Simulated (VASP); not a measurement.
SnSe$_{2}$ (1T layered) is relaxed at rising pressure, each step from the one before. Symmetry mostly holds the structure type, and other phases were not tried. The mesh follows the cell, and a change of mesh leaves a small step in the series.

Consider the following.

```xyz
3
Lattice="1.9363 -3.3538 0.0000 1.9363 3.3538 0.0000 0.0000 0.0000 6.8955" Properties=species:S:1:pos:R:3 pbc="T T T"
Sn     0.0000     0.0000     0.0000
Se     1.9363     1.1179     1.5951
Se     1.9363    -1.1179     5.3005
```

These are PBE GGA, VASP's PBE PAW potentials (set 64) (plane waves; VASP) values and carry that method's errors. Run with 500 eV cut-off, Γ-centred meshes as listed, Gaussian smearing of 0.050 eV at 0 and 5 GPa and first-order Methfessel–Paxton smearing of 0.1 eV from 10 GPa up, potentials Sn_d Se.

Without a dispersion term in the relaxation, distances and binding between the weakly bound layers, chains or molecules are unreliable, and so is what depends on them.

```
P (GPa)  V (Å³/atom)  H − H(0) (eV/atom)  space group   k-mesh
-------  -----------  ------------------  -----------  -------
0              29.85               0.000        P-3m1    7×7×4
5              24.13               0.808        P-3m1    7×7×4
10             22.33               1.529        P-3m1    9×9×6
20                 …                   …        P-3m1  10×10×6
30             18.96               4.079        P-3m1  10×10×6
45                 …                   …        P-3m1  10×10×6
```

Q: Complete the blanks.

A: 
- 45, V (Å³/atom): 17.54
- 45, H − H(0) (eV/atom): 5.785
- 20, V (Å³/atom): 20.34
- 20, H − H(0) (eV/atom): 2.854

Pressures at which the relaxation failed are left out.

The compound is SnSe2 in the 1T layered structure.
